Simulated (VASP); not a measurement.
Level of theory: PBE GGA with D3 dispersion (Becke-Johnson damping), VASP's PBE PAW potentials (set 64) (plane waves; VASP).

VASP input:

INCAR:
```
SYSTEM = Ni3Al
PREC = Accurate; ENCUT = 520; LREAL = F
LASPH = T
EDIFF = 1E-7; NELM = 100; ALGO = Normal
LMAXMIX = 4
ISMEAR = 1; SIGMA = 0.1
GGA = PE; IVDW = 12
MAGMOM = -0.0 3*0.3
ISPIN = 2
ISIF = 2
LWAVE = F; LCHARG = F; LORBIT = 10
```

**KPOINTS**
```
Automatic mesh
0
Gamma
9 9 9
0 0 0
```

### POSCAR
```
Ni3Al
1
    3.4881627023     0.0000000000     0.0000000000
    0.0000000000     3.4881627023     0.0000000000
    0.0000000000     0.0000000000     3.4881627023
Al Ni
1 3
Direct
  0.0000000000   0.0000000000   0.0000000000
  0.0000000000   0.5000000000   0.5000000000
  0.5000000000   0.0000000000   0.5000000000
  0.5000000000   0.5000000000   0.0000000000
```

POTCAR, in this order: Al Ni (PBE.64 set). Program: vasp_std.

Output

### OUTCAR
```
 ion  position               nearest neighbor table
   1  0.000  0.000  0.000-   2 2.47   3 2.47   4 2.47   2 2.47   3 2.47   2 2.47   4 2.47   2 2.47
                             3 2.47   4 2.47   3 2.47   4 2.47
   2  0.000  0.500  0.500-   1 2.47   3 2.47   4 2.47   1 2.47   4 2.47   1 2.47   3 2.47   1 2.47
                             3 2.47   4 2.47   4 2.47   3 2.47
   3  0.500  0.000  0.500-   1 2.47   2 2.47   4 2.47   1 2.47   4 2.47   2 2.47   4 2.47   4 2.47
                             1 2.47   2 2.47   1 2.47   2 2.47
   4  0.500  0.500  0.000-   1 2.47   2 2.47   3 2.47   2 2.47   3 2.47   1 2.47   3 2.47   3 2.47
                             1 2.47   2 2.47   2 2.47   1 2.47
  LATTYP: Found a simple cubic cell.
 ALAT       =     3.4881627023
 Subroutine PRICEL returns:
 Original cell was already a primitive cell.
 Subroutine GETGRP returns: Found 48 space group operations
The static configuration has the point symmetry O_h .
The dynamic configuration has the point symmetry O_h .
The overall configuration has the point symmetry O_h .
 Subroutine INISYM returns: Found 48 space group operations
 Subroutine IBZKPT returns following result:
 Found     35 irreducible k-points:

 Following reciprocal coordinates:
            Coordinates               Weight
  0.000000  0.000000  0.000000      1.000000
  0.111111  0.000000  0.000000      6.000000
  0.222222  0.000000  0.000000      6.000000
  0.333333  0.000000  0.000000      6.000000
  0.444444  0.000000  0.000000      6.000000
  0.111111  0.111111  0.000000     12.000000
  0.222222  0.111111  0.000000     24.000000
  0.333333  0.111111  0.000000     24.000000
  0.444444  0.111111  0.000000     24.000000
  0.222222  0.222222  0.000000     12.000000
  0.333333  0.222222  0.000000     24.000000
  0.444444  0.222222  0.000000     24.000000
  0.333333  0.333333  0.000000     12.000000
  0.444444  0.333333  0.000000     24.000000
  0.444444  0.444444  0.000000     12.000000
  0.111111  0.111111  0.111111      8.000000
  0.222222  0.111111  0.111111     24.000000
...
```

### OSZICAR
```
       N       E                     dE             d eps       ncg     rms          rms(c)
DAV:   1     0.192563264662E+03    0.19256E+03   -0.14751E+04  2824   0.213E+03
DAV:   2    -0.157215118860E+02   -0.20828E+03   -0.20102E+03  2804   0.372E+02
DAV:   3    -0.258599593194E+02   -0.10138E+02   -0.94008E+01  3028   0.111E+02
DAV:   4    -0.260825348321E+02   -0.22258E+00   -0.22027E+00  3264   0.148E+01
DAV:   5    -0.260898109500E+02   -0.72761E-02   -0.72733E-02  3420   0.257E+00    0.203E+01
DAV:   6    -0.264507768952E+02   -0.36097E+00   -0.72248E+01  3128   0.140E+02    0.197E+01
DAV:   7    -0.218242297343E+02    0.46265E+01   -0.19943E+01  3080   0.746E+01    0.280E+00
DAV:   8    -0.217938761530E+02    0.30354E-01   -0.42102E-01  3068   0.585E+00    0.154E+00
DAV:   9    -0.217683018096E+02    0.25574E-01   -0.46909E-02  3604   0.320E+00    0.596E-01
DAV:  10    -0.217688756443E+02   -0.57383E-03   -0.20025E-03  3264   0.549E-01    0.530E-01
DAV:  11    -0.217707296920E+02   -0.18540E-02   -0.85963E-04  3556   0.494E-01    0.592E-01
DAV:  12    -0.217670948545E+02    0.36348E-02   -0.23939E-03  3364   0.967E-01    0.505E-01
DAV:  13    -0.217647610967E+02    0.23338E-02   -0.40098E-02  3356   0.366E+00    0.485E-01
DAV:  14    -0.217641978049E+02    0.56329E-03   -0.49723E-03  3320   0.146E+00    0.224E-01
DAV:  15    -0.217636632922E+02    0.53451E-03   -0.32521E-03  3500   0.105E+00    0.986E-02
DAV:  16    -0.217637558562E+02   -0.92564E-04   -0.28174E-04  3264   0.327E-01    0.409E-02
DAV:  17    -0.217637390039E+02    0.16852E-04   -0.82306E-05  3528   0.174E-01    0.131E-02
DAV:  18    -0.217637422659E+02   -0.32620E-05   -0.86820E-06  3080   0.463E-02    0.891E-03
DAV:  19    -0.217637417712E+02    0.49462E-06   -0.41027E-07  2572   0.121E-02    0.539E-03
DAV:  20    -0.217637413980E+02    0.37320E-06   -0.20184E-06  3468   0.258E-02    0.191E-03
DAV:  21    -0.217637415314E+02   -0.13331E-06   -0.27463E-07  2208   0.716E-03    0.249E-03
DAV:  22    -0.217637414461E+02    0.85248E-07   -0.13235E-07  1592   0.813E-03
   1 F= -.23713948E+02 E0= -.23714078E+02  d E =0.389441E-03  mag=     0.0001
```

### OUTCAR
```
------------------------ aborting loop because EDIFF is reached ----------------------------------------
 Edisp (eV)   -1.95021
  FORCE on cell =-STRESS in cart. coord.  units (eV):
  Direction    XX          YY          ZZ          XY          YZ          ZX
  --------------------------------------------------------------------------------------
  Total       1.62963     1.62963     1.62963     0.00000    -0.00000     0.00000
  in kB      61.51918    61.51918    61.51918     0.00000    -0.00000     0.00000
  external pressure =       61.52 kB  Pullay stress =        0.00 kB
  volume of cell :       42.44
      direct lattice vectors                 reciprocal lattice vectors
     3.488162702  0.000000000  0.000000000     0.286683875  0.000000000  0.000000000
     0.000000000  3.488162702  0.000000000     0.000000000  0.286683875  0.000000000
     0.000000000  0.000000000  3.488162702     0.000000000  0.000000000  0.286683875
 POSITION                                       TOTAL-FORCE (eV/Angst)
 -----------------------------------------------------------------------------------
      0.00000      0.00000      0.00000         0.000000      0.000000      0.000000
      0.00000      1.74408      1.74408         0.000000      0.000000      0.000000
      1.74408      0.00000      1.74408         0.000000      0.000000      0.000000
      1.74408      1.74408      0.00000         0.000000      0.000000      0.000000
 -----------------------------------------------------------------------------------
    total drift:                                0.000000      0.000000      0.000000
  FREE ENERGIE OF THE ION-ELECTRON SYSTEM (eV)
  ---------------------------------------------------
  free  energy   TOTEN  =       -23.7139480236 eV

  energy  without entropy=      -23.7143374651  energy(sigma->0) =      -23.71407784

 total charge

# of ion       s       p       d       tot
------------------------------------------
    1        0.415   0.419   0.000   0.835
    2        0.520   0.573   8.415   9.508
    3        0.520   0.573   8.415   9.508
    4        0.520   0.573   8.415   9.508
--------------------------------------------------
tot          1.977   2.137  25.244  29.358

 magnetization (x)

# of ion       s       p       d       tot
------------------------------------------
    1        0.000  -0.000   0.000  -0.000
    2       -0.000  -0.000   0.000   0.000
    3       -0.000  -0.000   0.000   0.000
    4       -0.000  -0.000   0.000   0.000
--------------------------------------------------
tot         -0.000  -0.000   0.000   0.000
```
(Selected blocks of OUTCAR.)

### OUTCAR
```
 val. band max:       10.3044440080   @ k =   0.3333   0.2222   0.2222

 cond. band min:      10.3226270832   @ k =   0.2222   0.2222   0.1111


 Fermi energy:        10.3199772671

 spin component 1

 k-point     1 :       0.0000    0.0000    0.0000
  band No.  band energies     occupation
      1      -0.0379      1.00000
      2       5.7328      1.00000
      3       6.4882      1.00000
      4       6.4882      1.00000
      5       6.9296      1.00000
      6       6.9296      1.00000
      7       6.9296      1.00000
      8       8.9910      1.00000
      9       8.9910      1.00000
     10       8.9910      1.00000
     11       9.8509      1.00000
     12       9.8509      1.00000
     13      10.2481      0.96624
     14      10.5165     -0.00893
     15      10.5165     -0.00893
     16      10.5165     -0.00893
     17      11.2201     -0.00000
     18      11.2201     -0.00000
     19      11.2201     -0.00000
     20      17.2997      0.00000

 k-point     2 :       0.1111    0.0000    0.0000
  band No.  band energies     occupation
      1       0.1197      1.00000
      2       5.7816      1.00000
      3       6.3919      1.00000
      4       6.5907      1.00000
      5       6.9547      1.00000
      6       6.9547      1.00000
      7       6.9692      1.00000
      8       8.9001      1.00000
      9       8.9001      1.00000
     10       8.9471      1.00000
     11       9.7532      1.00000
     12       9.8524      1.00000
     13      10.1310      1.01123
     14      10.1310      1.01123
     15      10.1874      1.03409
     16      10.5166     -0.00889
     17      10.6526     -0.00001
     18      11.8098     -0.00000
     19      11.8098     -0.00000
     20      17.2759      0.00000

 k-point     3 :       0.2222    0.0000    0.0000
  band No.  band energies     occupation
      1       0.5858      1.00000
      2       5.6789      1.00000
      3       6.2322      1.00000
...
```

The compound is Ni3Al in the L1_2 structure. This cell is one point of a volume scan, at 0.97 of the reference volume.
